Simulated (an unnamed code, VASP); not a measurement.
## Cross-check of Te2Mo (MoTe2) between VASP and the unnamed code

Wanted: the spread between two codes on one cell, functional and k mesh. The cell is generated by rule, not measured, and may not be a known phase. The structure shown is the start of the unnamed-code relaxation below; VASP solves that cell, so the two are compared at the walk's first step.

Main program and level: unnamed code; plane waves, with VASP 6.6.1 beside it; r2SCAN with D3(BJ).

The structure was built from a prototype and need not be the compound's stable phase.

### Step 1. The structure

The structure is trigonal, space group R3m (No. 160). The conventional cell has a = 3.520 Å, b = 3.520 Å, c = 20.900 Å, α = 90.00°, β = 90.00°, γ = 120.00°. Nearest to Te lie 3 Mo at 2.72 Å. Nearest to Mo lie 6 Te at 2.72 Å. Farther neighbours and most contacts between anions are not listed.

### Step 2. The unnamed code: relaxation, r2SCAN with D3(BJ)

The unnamed code runs on its default PAW (the set named soft_2) files.

The two programs are compared at the cell with which this relaxation starts, whose forces are those of its first step.

Input file input.yaml:

```yaml
crystal:
  lattice:
    - [3.52, 0.0, 0.0]
    - [-1.76, 3.0484094213, 0.0]
    - [0.0, 0.0, 20.9]
  atoms:
    - { symbol: Te, position: [0.3333333333, 0.6666666667, 0.0] }
    - { symbol: Mo, position: [0.0, 0.0, 0.0866028708] }
    - { symbol: Te, position: [0.3333333333, 0.6666666667, 0.1732057416] }
    - { symbol: Te, position: [0.0, 0.0, 0.3333333333] }
    - { symbol: Mo, position: [0.6666666667, 0.3333333333, 0.4199362041] }
    - { symbol: Te, position: [0.0, 0.0, 0.506539075] }
    - { symbol: Te, position: [0.6666666667, 0.3333333333, 0.6666666667] }
    - { symbol: Mo, position: [0.3333333333, 0.6666666667, 0.7532695375] }
    - { symbol: Te, position: [0.6666666667, 0.3333333333, 0.8398724083] }
kpoints:
  mp_grid: { grid: [8, 8, 2] }
scf:
  occupations: { method: fixed }
  max_iter: 120
hamiltonian:
  xc: r2scan
  dispersion: d3bj
output: {}
relax:
  f_tol: 0.01
  max_steps: 40
  cell: { fix: [a, b, angles] }
```

Started as:

```sh
$ dft run input.yaml --threads 4 --pin off --max-ram 8192MiB --backend cpu --events-out ev --progress --plain --runs-dir out
```

Numbers of over 12 decimals in the logs are rounded to 6 here.

The program printed:

```text
Warning: the engine holds no damping parameters fitted to this dispersion correction and functional, so the run takes those fitted to r2scan beside the three-body term, which d3bj leaves out (hamiltonian.dispersion, under Limitations)
Engine: dft, aarch64-unknown-linux-gnu
Pseudopotentials: kind: paw
Pseudopotential: Te, paw, valence charge 16, recommended cutoff 500 eV (meta_gga), Te.paw
Pseudopotential: Mo, paw, valence charge 14, recommended cutoff 500 eV (meta_gga), Mo.paw
Functional definition: r2SCAN
  parameter k0 = 0.174
  parameter k1 = 0.065
  parameter a1 = 4.9479
  exchange = r2scan_x(k0 = k0, k1 = k1, a1 = a1)
  correlation = r2scan_c
Crystal: 9 atoms, lattice volume = 224.265 Å³
Basis set: ecut = 500 eV, 5657 PW (Γ), exchange–correlation on 108×108×640 points (64 copies of the dense FFT grid, shifted against one another)
Bands: 83, of which v1, the nominal top of the filled ones, is band 69 counted from 1 (68 counted from 0)
Symmetry: 18 space group operations
Space group: R3m (ITA 160), of the structure as read, at distance tolerance 6.1e-5 Å
k-points: 20 of 128 (time reversal used)
Non-local potential: Te, projectors of the file, l = 0: 2, l = 1: 2, l = 2: 2, l = 3: 2
Non-local potential: Mo, projectors of the file, l = 0: 3, l = 1: 2, l = 2: 2, l = 3: 1
PAW form: soft (Blöchl's): semilocal exchange-correlation on the pseudo side does not see the compensation charge
PAW frozen core: Te, regenerated for the run's functional (the file was generated under x = pbe(κ = 0.804, μ = 0.219515), c = pbe(β = 0.066725))
PAW frozen core: Mo, regenerated for the run's functional (the file was generated under x = pbe(κ = 0.804, μ = 0.219515), c = pbe(β = 0.066725))
PAW one-centre angular grid: Te, 590 points (default); XC on 160 Gauss nodes
PAW one-centre angular grid: Mo, 590 points (default); XC on 160 Gauss nodes
Initial density: superposition of atomic densities (neutral atoms: chi_scale 0, normalization atom), corrected by the library's trained network
Initial wavefunctions: pseudopotential atomic-orbital guess
Functional: x = r2scan, c = r2scan; τ floored in thin density (d = 2e-4 eV/Å³)
SCF iter   1: F=—  HF=-56876.449551 eV  |F-HF|=—  |Δ(HF+E_count)|=         —  Δρ=8.40e-3  dr2=2.86e-1  dr2_τ=5.78e-2  ethr=1.77e-3  ⟨swp⟩=5.2  Hψ=4941  notcnv=0  defer=190
preconditioner: auto → Resta (q_TF=auto, 2.516 Å⁻¹)  ε∞=6.6  [insulator: Δε(μ)=0.930 eV  Ē_g=7.694 eV  n_scr=70 (ndim 8)  ℏωp=18.2 eV  f_vac=0.017  ε∞_Penn≈6.6]
SCF iter   2: F=—  HF=-56876.542365 eV  |F-HF|=—  |Δ(HF+E_count)|=   9.28e-2  Δρ=4.36e-3  dr2=5.08e-2  dr2_τ=1.53e-2  ethr=2.07e-4  ⟨swp⟩=2.9  Hψ=2422  notcnv=0  defer=231
SCF iter   3: F=—  HF=-56876.544756 eV  |F-HF|=—  |Δ(HF+E_count)|=   2.39e-3  Δρ=2.64e-3  dr2=6.21e-3  dr2_τ=3.84e-4  ethr=3.68e-5  ⟨swp⟩=2.4  Hψ=1878  notcnv=0  defer=233
SCF iter   4: F=—  HF=-56876.552603 eV  |F-HF|=—  |Δ(HF+E_count)|=   7.85e-3  Δρ=2.67e-4  dr2=1.62e-4  dr2_τ=1.30e-5  ethr=4.50e-6  ⟨swp⟩=2.8  Hψ=2344  notcnv=0  defer=234
SCF iter   5: F=—  HF=-56876.552687 eV  |F-HF|=—  |Δ(HF+E_count)|=   8.35e-5  Δρ=7.29e-5  dr2=1.19e-5  dr2_τ=3.42e-7  ethr=1.17e-7  ⟨swp⟩=2.1  Hψ=2238  notcnv=0  defer=233
SCF iter   6: F=—  HF=-56876.552765 eV  |F-HF|=—  |Δ(HF+E_count)|=   7.87e-5  Δρ=1.67e-5  dr2=9.70e-7  dr2_τ=3.06e-8  ethr=8.66e-9  ⟨swp⟩=2.0  Hψ=2144  notcnv=0  defer=209
SCF iter   7: F=-56876.552766 eV  HF=-56876.552766 eV  |F-HF|=1.85e-8  |Δ(HF+E_count)|=   8.39e-7  Δρ=3.79e-6  dr2=3.09e-8  dr2_τ=1.81e-9  ethr=7.25e-11  ⟨swp⟩=5.0  Hψ=5620  notcnv=0
SCF 1 converged in 7 iterations: F = -56876.552766 eV  dr2 = 3.09e-8
  greatest PAW one-centre occupation: 0.997 electrons in one spin orbital (limit 2), on the Te atom at site 6 (counted from 0), in its partial waves of l = 2
relax step   1: F+E_penalty+E_count = -56876.55276635 eV  Δ(F+E_penalty+E_count) = +0.000e0 eV  max|allowed force component| = 2.492e-1 eV/Å  Δτ_max = 0.0000 Å  P = +0.259 GPa  Ω = 224.265 Å³  fix = [a, b, alpha, beta, gamma]  reactions: a +0.715, b +0.715 GPa  (7 SCF iters, dr2 threshold 1.00e-7 eV, accepted)
[...]
relax step   2: F+E_penalty+E_count = -56876.40421034 eV  Δ(F+E_penalty+E_count) = +1.486e-1 eV  max|allowed force component| = 9.833e-1 eV/Å  Δτ_max = 0.1333 Å  P = +3.881 GPa  Ω = 233.048 Å³  energy of the carried Pulay correction = -1.813e-3 eV  fix = [a, b, alpha, beta, gamma]  (8 SCF iters, dr2 threshold 9.00e-7 eV, rejected (line search))
[...]
relax step   3: F+E_penalty+E_count = -56876.57337415 eV  Δ(F+E_penalty+E_count) = -2.061e-2 eV  max|allowed force component| = 9.464e-3 eV/Å  Δτ_max = 0.0414 Å  P = +0.645 GPa  Ω = 228.090 Å³  energy of the carried Pulay correction = -7.982e-4 eV  fix = [a, b, alpha, beta, gamma]  reactions: a +0.961, b +0.961 GPa  (10 SCF iters, accepted)
[...]
relax step   4: F+E_penalty+E_count = -56876.57424678 eV  Δ(F+E_penalty+E_count) = -8.726e-4 eV  max|allowed force component| = 9.425e-3 eV/Å  Δτ_max = 0.0000 Å  P = +0.647 GPa  Ω = 228.090 Å³  fix = [a, b, alpha, beta, gamma]  reactions: a +0.962, b +0.962 GPa  stress off target by 1.74e-2 GPa on what of the cell is left free  SCF on the basis re-selected at this cell (its energy is not comparable with the rows above)  (6 SCF iters)
basis re-selected at this cell: Δ(F+E_penalty+E_count) = -8.726e-4 eV, ΔP = +0.002 GPa vs the last step (what re-selecting the basis moved, of the pressure what is left beyond the Pulay correction that the steps carried, after the strain that the cell walked since its last selection, with what the two solves' SCF thresholds leave and, on support functions, any second-order correction that the steps lacked; it is no m [...]
SCF converged after 6 iterations
Free energy (F): -56876.574247 eV
Harris-Foulkes:  -56876.574247 eV  (|F-HF|=2.91e-11)
Internal energy: -56876.574247 eV  (E = F + TS)
E sigma→0 (E₀):  -56876.574247 eV
Fermi energy:    12.087834 eV
--- Per-component energies (eV) ---
  E_band       = -1863.925018
  E_kinetic    = 2410.577300
  E_local      = -11489.928680  (includes V_loc(G=0)·N_el)
  E_nonlocal   = -1430.227309
  E_hartree    = 6391.176810
  E_xc         = -1229.085730
  E_vxc        = -1441.596350  (∫ρ·V_xc dr)
  E_paw        = -37773.577875  (= ΣΔE_a)
  E_vpaw       = -2786.653434  (= ΣTr[D̂ρ^β])
  E_aug_tail   = -0.000221  (compensation charges beyond the density's cutoff)
  E_vtau       = 91.550118  (kinetic-family band-sum trace: ∫τ·v_τ [+ j·A + Jᵃ·Aᵃ] dr)
  E_ewald      = -13754.322256
  E_disp       = -2.231809  (pairwise vdW)
  E_core_change = 1.045522  (= ΣΔE_core)
  E_smearing   = -0.000000  (= −TS)
  E_closure    = 0.000000  (closes the sum)
  Σ components = -56876.574247   (vs F -56876.574247, Δ=0.00e0)
--- Forces (eV/Å), atoms counted from 1 ---
  atom   1  Te    -0.00000000     0.00000000     0.00942504
  atom   2  Mo    -0.00000000    -0.00000000    -0.00438290
  atom   3  Te     0.00000000     0.00000000    -0.00504126
  atom   4  Te     0.00000000     0.00000000     0.00942504
  atom   5  Mo    -0.00000000    -0.00000000    -0.00438290
  atom   6  Te     0.00000000     0.00000000    -0.00504126
  atom   7  Te     0.00000000     0.00000000     0.00942504
  atom   8  Mo    -0.00000000    -0.00000000    -0.00438290
  atom   9  Te     0.00000000     0.00000000    -0.00504126
  max |Σ_I F_I| component: 2.62e-6 eV/Å
--- Stress (GPa, compression-positive) ---
        0.961798      -0.000000      -0.000000
       -0.000000       0.961798      -0.000000
       -0.000000      -0.000000       0.017398
  P = ⅓ Tr σ = 0.6470 GPa (6.470 kbar)
--- Relaxed structure (3 steps of the walk, 2 accepted, 1 SCFs on fresh bases) ---
  F+E_penalty+E_count = -56876.57424678 eV   max|allowed force component| = 9.425e-3 eV/Å   (the final SCF, on the basis selected at the relaxed cell)
  cell:  # Å, volume = 228.0902 Å³
    - [3.520000, 0, 0]
    - [-1.760000, 3.048409, 0]
    - [0, 0, 21.256447]
  atoms:
    - { symbol: Te, position: [0.333333, 0.666667, 0.00198268] }
    - { symbol: Mo, position: [0, 0, 0.086571] }
    - { symbol: Te, position: [0.333333, 0.666667, 0.171255] }
    - { symbol: Te, position: [1.5091626511099226e-18, 0, 0.335316] }
    - { symbol: Mo, position: [0.666667, 0.333333, 0.419904] }
    - { symbol: Te, position: [-1.484688262704935e-18, 0, 0.504589] }
    - { symbol: Te, position: [0.666667, 0.333333, 0.668649] }
    - { symbol: Mo, position: [0.333333, 0.666667, 0.753237] }
    - { symbol: Te, position: [0.666667, 0.333333, 0.837922] }
```

It took 61 s on 4 threads of Arm Neoverse V1, shared host; peak memory 1.2 GiB.

### Step 3. VASP: single point, r2SCAN with D3(BJ), start cell

The same cell, functional and mesh now go to VASP, with its own data sets.

Lines of VASP's logs that name or quote its potential files are left out.

Input file INCAR:

```
SYSTEM = Te2Mo
PREC = Accurate
ENCUT = 440
EDIFF = 1E-06
NELM = 120
ISMEAR = 0
SIGMA = 0.01
LREAL = .FALSE.
ALGO = Normal
METAGGA = R2SCAN
IVDW = 12
VDW_S6 = 1
VDW_S8 = 0.78981345
VDW_A1 = 0.49484001
VDW_A2 = 5.73083694
LASPH = .TRUE.
NBANDS = 48
LORBIT = 11
LWAVE = .FALSE.
LCHARG = .FALSE.
ISIF = 2
GGA_COMPAT = .FALSE.
EFERMI = MIDGAP
LMIXTAU = .TRUE.
KPAR = 2
```

Input file POSCAR:

```
Te2Mo
1.0
    3.5200000000      0.0000000000      0.0000000000
   -1.7600000000      3.0484090000      0.0000000000
    0.0000000000      0.0000000000     20.9000000000
Te Mo
6 3
Direct
    0.3333333880      0.6666667760      0.0000000000
    0.3333333880      0.6666667760      0.1732057416
    0.0000000000      0.0000000000      0.3333333493
    0.0000000000      0.0000000000      0.5065390909
    0.6666666120      0.3333332240      0.6666666507
    0.6666666120      0.3333332240      0.8398723923
    0.0000000000      0.0000000000      0.0866028708
    0.6666666120      0.3333332240      0.4199362201
    0.3333333880      0.6666667760      0.7532695215
```

Input file KPOINTS:

```
Automatic mesh
0
Gamma
8 8 2
0 0 0
```

Potentials, in the order of the species: Te and Mo_sv (PBE family, release 64).

Started as:

```sh
$ mpirun -np 2 vasp_std
```

The program printed:

```text
[banner, memory and clock lines left out]
running    2 mpi-ranks, on    1 nodes
 distrk:  each k-point on    1 cores,    2 groups
 distr:  one band on    1 cores,    1 groups

 POSCAR found type information on POSCAR TeMo
 POSCAR found :  2 types and       9 ions
|                                                                             |
|               ----> ADVICE to this user running VASP <----                  |
|                                                                             |
|     You enforced a specific xc type in the INCAR file but a different       |
|     [... a line on the potential file left out ...]
|     I HOPE YOU KNOW WHAT YOU ARE DOING!                                     |
|                                                                             |

 LDA part: xc-table for (None), standard interpolation
 POSCAR, INCAR and KPOINTS ok, starting setup
 FFT: planning ... GRIDC
 FFT: planning ... GRID_SOFT
 FFT: planning ... GRID
 WAVECAR not read
 entering main loop
       N       E                     dE             d eps       ncg     rms          rms(c)
DAV:   1     0.390737410187E+03    0.39074E+03   -0.38408E+04  2280   0.132E+03
DAV:   2    -0.219547955170E+03   -0.61029E+03   -0.58873E+03  2376   0.335E+02
DAV:   3    -0.256013260004E+03   -0.36465E+02   -0.35622E+02  2344   0.699E+01
DAV:   4    -0.257059575842E+03   -0.10463E+01   -0.10367E+01  2400   0.112E+01
DAV:   5    -0.257089591748E+03   -0.30016E-01   -0.29994E-01  2592   0.197E+00    0.296E+01
DAV:   6    -0.246784454404E+03    0.10305E+02   -0.11608E+01  2104   0.216E+01    0.101E+01
DAV:   7    -0.241734159626E+03    0.50503E+01   -0.33209E+00  2232   0.813E+00    0.556E+00
DAV:   8    -0.242131020381E+03   -0.39686E+00   -0.23943E+00  2144   0.739E+00    0.563E+00
DAV:   9    -0.241863252762E+03    0.26777E+00   -0.21320E-01  2200   0.199E+00    0.249E+00
DAV:  10    -0.239920083508E+03    0.19432E+01   -0.48878E-01  2248   0.382E+00    0.731E-01
DAV:  11    -0.237905616280E+03    0.20145E+01   -0.15976E-01  2032   0.282E+00    0.900E-01
DAV:  12    -0.237962145305E+03   -0.56529E-01   -0.20678E-02  2144   0.108E+00    0.434E-01
DAV:  13    -0.236789721551E+03    0.11724E+01   -0.64484E-02  1992   0.171E+00    0.328E-01
DAV:  14    -0.234936183377E+03    0.18535E+01   -0.12550E-01  1968   0.194E+00    0.345E-01
[...]
DAV:  53    -0.233315003774E+03    0.25073E-03   -0.23374E-05  2160   0.228E-02    0.743E-02
DAV:  54    -0.233314916136E+03    0.87638E-04   -0.29073E-05  2144   0.214E-02    0.524E-02
DAV:  55    -0.233314607730E+03    0.30841E-03   -0.37086E-05  1864   0.290E-02    0.386E-02
DAV:  56    -0.233315766150E+03   -0.11584E-02   -0.42195E-04  1960   0.110E-01    0.587E-02
DAV:  57    -0.233315832908E+03   -0.66758E-04   -0.45805E-05  1992   0.342E-02    0.470E-02
DAV:  58    -0.233315829842E+03    0.30663E-05   -0.14120E-05  1936   0.180E-02    0.356E-02
DAV:  59    -0.233315843560E+03   -0.13718E-04   -0.49248E-06  1888   0.114E-02    0.293E-02
DAV:  60    -0.233315842800E+03    0.76023E-06   -0.12348E-06  1048   0.532E-03
   1 F= -.23558662E+03 E0= -.23558662E+03  d E =0.000000E+00
```

[end of part 1 of 2]

[Lines on the potential files, build, host, timing and source positions are cut from VASP's logs without a mark.]

[Logs are printed without paths, hosts, clocks, repeated set-up lines and the standing remarks that a program may print on its own settings, such as how far it seeks lower states.]

[Hosts, paths, dates, database ids (printed as entryN), source tags and the programs' standing remarks are cut or masked in the printed files.]

[VASP runs that did not converge can be left out without a line of their own.]
